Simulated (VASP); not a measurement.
# PPd2 (P6/mmm) in VASP: reference runs

Aim: a first look at PPd2 with PBE, on the cell as given.

Everything below comes from runs of VASP 6.6.1. Logs are shortened: lines on timing, memory, paths and dates and some standing lists are left out, and cuts for length are marked.

## (1) The crystal as given

It takes space group P6/mmm (No. 191, hexagonal). Conventional cell: a = 3.789 Å, b = 3.789 Å, c = 3.898 Å, α = 90.00°, β = 90.00°, γ = 120.00°. Around P (site symmetry 6/mmm) lie 6 Pd at 2.19 Å. Around Pd (site symmetry -6m2) lie 3 Pd at 2.19 Å and 3 P at 2.19 Å.

The cell was built by a generator and needn't be a form met in nature.

## (2) Single point, PBE

Input file INCAR:

```
PREC = Accurate
ENCUT = 520
EDIFF = 1E-7
ISMEAR = -1
SIGMA = 0.05
LREAL = F
LASPH = T
NELM = 100
ALGO = Normal
ISIF = 2
LWAVE = F
LCHARG = F
GGA = PE
NBANDS = 20
```

Input file KPOINTS:

```
Automatic mesh
0
Gamma
  8 8 7
```

Input file POSCAR:

```
PPd2
1.0
    3.7887813900      0.0000000000      0.0000000000
   -1.8943907000      3.2811809300      0.0000000000
    0.0000000000      0.0000000000      3.8982710000
P Pd
1 2
Direct
    0.0000000000      0.0000000000      0.0000000000
    0.3333333300      0.6666666700      0.0000000000
    0.6666666700      0.3333333300      0.0000000000
```

Potentials or basis: VASP PAW PBE potentials, release 64 (P, Pd).

The run is started by

```console
cat potpaw_PBE.64/P/POTCAR potpaw_PBE.64/Pd/POTCAR > POTCAR
mpirun -np 1 vasp_std > vasp.out
```

OUTCAR:

```text
PREC = Accurate
   ENCUT = 520
   EDIFF = 1E-7
   ISMEAR = -1
   LREAL = F
   LASPH = T
   NELM = 100
   ISIF = 2
   GGA = PE

 ion  position               nearest neighbor table
   1  0.000  0.000  0.000-   2 2.19   3 2.19   2 2.19   3 2.19   3 2.19   2 2.19
   2  0.333  0.667  0.000-   3 2.19   3 2.19   1 2.19   1 2.19   1 2.19   3 2.19
   3  0.667  0.333  0.000-   2 2.19   2 2.19   1 2.19   1 2.19   1 2.19   2 2.19

  LATTYP: Found a hexagonal cell.
 ALAT       =     3.7887813900
 C/A-ratio  =     1.0288983709

  Lattice vectors:

 A1 = (   3.7887813900,   0.0000000000,   0.0000000000)
 A2 = (  -1.8943907000,   3.2811809300,   0.0000000000)
 A3 = (   0.0000000000,   0.0000000000,   3.8982710000)

Analysis of symmetry for initial positions (statically):
=====================================================================
 Subroutine PRICEL returns:
 Original cell was already a primitive cell.

 Routine SETGRP: Setting up the symmetry group for a
 hexagonal supercell.

 Subroutine GETGRP returns: Found 24 space group operations
 (whereof 24 operations were pure point group operations)
 out of a pool of 24 trial point group operations.

The static configuration has the point symmetry D_6h.

Analysis of symmetry for dynamics (positions and initial velocities):
=====================================================================
 Subroutine PRICEL returns:
 Original cell was already a primitive cell.

 Routine SETGRP: Setting up the symmetry group for a
 hexagonal supercell.

 Subroutine GETGRP returns: Found 24 space group operations
 (whereof 24 operations were pure point group operations)
 out of a pool of 24 trial point group operations.

The dynamic configuration has the point symmetry D_6h.

 Subroutine INISYM returns: Found 24 space group operations
 (whereof 24 operations are pure point group operations),
 and found     1 'primitive' translations

----------------------------------------------------------------------------------------

                                     Primitive cell

  volume of cell :      48.4620

  direct lattice vectors                    reciprocal lattice vectors
     3.788781390  0.000000000  0.000000000     0.263937107  0.152384160  0.000000000
    -1.894390700  3.281180930  0.000000000     0.000000000  0.304768320  0.000000000
     0.000000000  0.000000000  3.898271000     0.000000000  0.000000000  0.256523982

  length of vectors
     3.788781390  3.788781390  3.898271000     0.304768320  0.304768320  0.256523982

  position of ions in fractional coordinates (direct lattice)
     0.000000000  0.000000000  0.000000000
     0.333333330  0.666666670  0.000000000
     0.666666670  0.333333330  0.000000000

  ion indices of the primitive-cell ions
   primitive index   ion index
                 1           1
                 2           2
                 3           3

----------------------------------------------------------------------------------------

 KPOINTS: Automatic mesh

Automatic generation of k-mesh.
 Grid dimensions read from file:
 generate k-points for:    8    8    7

 Generating k-lattice:

  Cartesian coordinates                     Fractional coordinates (reciprocal lattice)
     0.032992138  0.019048020  0.000000000     0.125000000 -0.000000000  0.000000000
     0.000000000  0.038096040  0.000000000     0.000000000  0.125000000  0.000000000
     0.000000000  0.000000000  0.036646283     0.000000000  0.000000000  0.142857143

  Length of vectors
     0.038096040  0.038096040  0.036646283

  Shift w.r.t. Gamma in fractional coordinates (k-lattice)
     0.000000000  0.000000000  0.000000000

 Subroutine IBZKPT returns following result:
 ===========================================

 Found     40 irreducible k-points:

 Following reciprocal coordinates:
            Coordinates               Weight
  0.000000  0.000000  0.000000      1.000000
  0.125000 -0.000000  0.000000      6.000000
  0.250000 -0.000000  0.000000      6.000000
  0.375000 -0.000000  0.000000      6.000000
  0.500000 -0.000000  0.000000      3.000000
  0.125000  0.125000  0.000000      6.000000
[... 16 lines left out ...]
  0.250000 -0.000000  0.285714     12.000000
  0.375000 -0.000000  0.285714     12.000000
 [... further k-points ...]
   k-points           NKPTS =     40   k-points in BZ     NKDIM =     40   number of bands    NBANDS=     20
   number of dos      NEDOS =    301   number of ions     NIONS =      3
   total plane-waves  NPLWV =  23520
   dimension x,y,z NGX =    28 NGY =   28 NGZ =   30
   dimension x,y,z NGXF=    56 NGYF=   56 NGZF=   60
   ions per type =               1   2
   NGX,Y,Z   is equivalent  to a cutoff of  12.29, 12.29, 12.79 a.u.
   NGXF,Y,Z  is equivalent  to a cutoff of  24.57, 24.57, 25.59 a.u.
 SYSTEM =  unknown system
   PREC   = accura    normal or accurate (medium, high low for compatibility)
   ISTART =      0    job   : 0-new  1-cont  2-samecut
   ICHARG =      2    charge: 1-file 2-atom 10-const
   ISPIN  =      1    spin polarized calculation?
   LNONCOLLINEAR =      F non collinear calculations
   LSORBIT =      F    spin-orbit coupling
   LASPH  =      T    aspherical Exc in radial PAW
   ENCUT  =  520.0 eV  38.22 Ry    6.18 a.u.   7.04  7.04  7.25*2*pi/ulx,y,z
   NELM   =    100;   NELMIN=  2; NELMDL= -5     # of ELM steps
   EDIFF  = 0.1E-06   stopping-criterion for ELM
   LREAL  =      F    real-space projection
   EDIFFG = 0.1E-05   stopping-criterion for IOM
   NSW    =      0    number of steps for IOM
   IBRION =     -1    ionic relax: 0-MD 1-quasi-New 2-CG
   NFREE  =      0    steps in history (QN), initial steepest desc. (CG)
   ISIF   =      2    stress and relaxation
   ISYM   =      2    0-nonsym 1-usesym 2-fastsym
   POTIM  = 0.5000    time-step for ionic-motion
   TEBEG  =    0.0;   TEEND  =   0.0 temperature during run
   PSTRESS=    0.0 pullay stress
   NELECT =      25.0000    total number of electrons
   NUPDOWN=      -1.0000    fix difference up-down
   EMIN   =  10.00;   EMAX   =-10.00  energy-range for DOS
   EFERMI =   0.00;   METHOD = LEGACY
   ISMEAR =    -1;   SIGMA  =   0.05  broadening in eV -4-tet -1-fermi 0-gaus
   EFERMI_NEDOS =   21; number of points for ismear=-14 and -15
   IALGO  =     38    algorithm
   IMIX   =      4    mixing-type and parameters
     AMIX     =   0.40;   BMIX     =  1.00
     AMIX_MAG =   1.60;   BMIX_MAG =  1.00
  volume/ion in A,a.u.               =      16.15       109.01
  Fermi-wavevector in a.u.,A,eV,Ry     =   1.312968  2.481150 23.454891  1.723886
  Thomas-Fermi vector in A             =   2.443324
   LORBIT       =      0    0 simple, 1 ext, 2 COOP (PROOUT), +10 PAW based schemes
   GGA     = PE    functional components
   LHFCALC =     F    Hartree Fock is set to
   AEXX    =    0.0000 exact exchange contribution
   IVDW    =     0    specifies the selected vdW correction
   LEPSILON=     F    determine dielectric tensor
   LRPA    =     F    only Hartree local field effects (RPA)
 non-spin polarized calculation
  energy-cutoff  :      520.00
  volume of cell :       48.46
 maximum number of plane-waves:      1317
   NGX = 15   NGY = 15   NGZ = 15

 number of electron      25.0000004 magnetization

 Free energy of the ion-electron system (eV)
  ---------------------------------------------------
  ext. energy  EPLUGINS =         0.00000000
  ---------------------------------------------------
  free energy    TOTEN  =        -9.84990844 eV

  energy without entropy =       -9.82939496  energy(sigma->0) =       -9.83965170

 E-fermi :   8.9345     XC(G=0): -11.2935

 val. band max:        8.9329427824   @ k =   0.2500   0.2500   0.4286
 cond. band min:       8.9836391013   @ k =   0.2500   0.2500   0.4286
 fundamental gap:      0.0506963188
 Fermi energy:         8.9345435431

 k-point     1 :       0.0000    0.0000    0.0000
  band No.  band energies     occupation
      1      -5.1454      2.00000
      2       0.5357      2.00000
      3       0.5357      2.00000
      4       3.5420      2.00000
      5       3.7431      2.00000
      6       3.7431      2.00000
[... 12 lines left out ...]
     19      19.6111      0.00000
     20      20.7409      0.00000

 k-point     2 :       0.1250   -0.0000    0.0000
  band No.  band energies     occupation
      1      -4.9299      2.00000
      2       0.1087      2.00000
      3       0.5519      2.00000
      4       3.6092      2.00000
      5       3.6760      2.00000
      6       3.6888      2.00000
[... 12 lines left out ...]
     19      17.8977      0.00000
     20      20.8143      0.00000

 k-point     3 :       0.2500   -0.0000    0.0000
  band No.  band energies     occupation
      1      -4.4314      2.00000
      2      -0.4273      2.00000
      3       0.5783      2.00000
      4       3.2896      2.00000
      5       3.3368      2.00000
      6       3.7384      2.00000
[... 12 lines left out ...]
     19      19.4999      0.00000
     20      21.0016      0.00000

 k-point     4 :       0.3750   -0.0000    0.0000
  band No.  band energies     occupation
      1      -4.0728      2.00000
      2      -0.1504      2.00000
      3       0.5880      2.00000
      4       2.8342      2.00000
      5       3.0210      2.00000
      6       3.1105      2.00000
[... 12 lines left out ...]
     19      20.3288      0.00000
     20      21.2048      0.00000

 k-point     5 :       0.5000   -0.0000    0.0000
  band No.  band energies     occupation
      1      -4.0052      2.00000
      2       0.5876      2.00000
      3       0.6334      2.00000
      4       2.0126      2.00000
      5       2.6573      2.00000
      6       3.0261      2.00000
[... 12 lines left out ...]
     19      20.2208      0.00000
     20      21.2944      0.00000
[... 353 lines left out ...]
      6       3.7782      2.00000
[... 12 lines left out ...]
     19      19.2925      0.00000
     20      19.2925      0.00000

 k-point    22 :       0.1250   -0.0000    0.2857
  band No.  band energies     occupation
      1      -4.8056      2.00000
      2       0.1362      2.00000
      3       0.5793      2.00000
      4       3.4634      2.00000
      5       3.5041      2.00000
      6       3.8801      2.00000
[... 12 lines left out ...]
     19      18.2392      0.00000
     20      19.2485      0.00000

 k-point    23 :       0.2500   -0.0000    0.2857
  band No.  band energies     occupation
      1      -4.3066      2.00000
      2      -0.4005      2.00000
      3       0.5993      2.00000
      4       2.8942      2.00000
      5       3.2150      2.00000
      6       3.8887      2.00000
[... 12 lines left out ...]
     19      19.1312      0.00000
     20      19.9722      0.00000

 k-point    24 :       0.3750   -0.0000    0.2857
  band No.  band energies     occupation
      1      -3.9602      2.00000
      2      -0.1085      2.00000
      3       0.6033      2.00000
      4       2.4043      2.00000
      5       2.9766      2.00000
      6       3.1011      2.00000
[... 12 lines left out ...]
     19      19.0042      0.00000
     20      20.4049      0.00000

 [... further k-points ...]

------------------------ aborting loop because EDIFF is reached ----------------------------------------

  FORCE on cell =-STRESS in cart. coord.  units (eV):
  Direction    XX          YY          ZZ          XY          YZ          ZX
  --------------------------------------------------------------------------------------
  -------------------------------------------------------------------------------------
  Total       43.3958798     43.3958797      0.1476362     -0.0000001      0.0000000     -0.0000000
  in kB     1434.6875385   1434.6875358      4.8809193     -0.0000022      0.0000000     -0.0000000
  external PRESSURE =     958.0853312 kB  Pullay stress =       0.0000000 kB

 VOLUME and BASIS-vectors are now :
 -----------------------------------------------------------------------------
  energy-cutoff  :      520.00
  volume of cell :       48.46
      direct lattice vectors                 reciprocal lattice vectors
     3.788781390  0.000000000  0.000000000     0.263937107  0.152384160  0.000000000
    -1.894390700  3.281180930  0.000000000     0.000000000  0.304768320  0.000000000
     0.000000000  0.000000000  3.898271000     0.000000000  0.000000000  0.256523982

 POSITION                                       TOTAL-FORCE (eV/Angst)
 -----------------------------------------------------------------------------------
      0.00000      0.00000      0.00000         0.000000      0.000000      0.000000
     -0.00000      2.18745      0.00000         0.000000      0.000000      0.000000
      1.89439      1.09373      0.00000        -0.000000      0.000000      0.000000
 -----------------------------------------------------------------------------------
    total drift:                                0.000000      0.000000     -0.000000

  FREE ENERGIE OF THE ION-ELECTRON SYSTEM (eV)
  ---------------------------------------------------
  free  energy   TOTEN  =        -9.8499084389 eV

  energy  without entropy=       -9.8293949644  energy(sigma->0) =       -9.83965170
```

Run time: 36 s. Hardware: 1 thread of Intel Xeon Platinum 8259CL at 2.50GHz (Skylake/Cascade Lake), shared host; peak memory 0.18 GiB.

What came out:

* Free energy: -9.8499 eV
* Pressure: 95.8 GPa
* Band gap on the k mesh: none (metal or under the smearing width)

Levels at points of the mesh, in eV from the Fermi level:
| k point | band 11 | band 12 | band 13 | band 14 | band 15 | band 16 |
| --- | --- | --- | --- | --- | --- | --- |
| (0.00, 0.00, 0.00) | -2.46 | -1.76 | 2.54 | 6.13 | 6.13 | 6.20 |
| (0.50, 0.00, 0.00) | -1.67 | -1.44 | -1.33 | 1.44 | 5.59 | 6.45 |

Caveat: the pressure on the cell as given is tens of GPa; this functional lacks dispersion, which binds the layers, so the pressure and a relaxed spacing across them are unreliable.
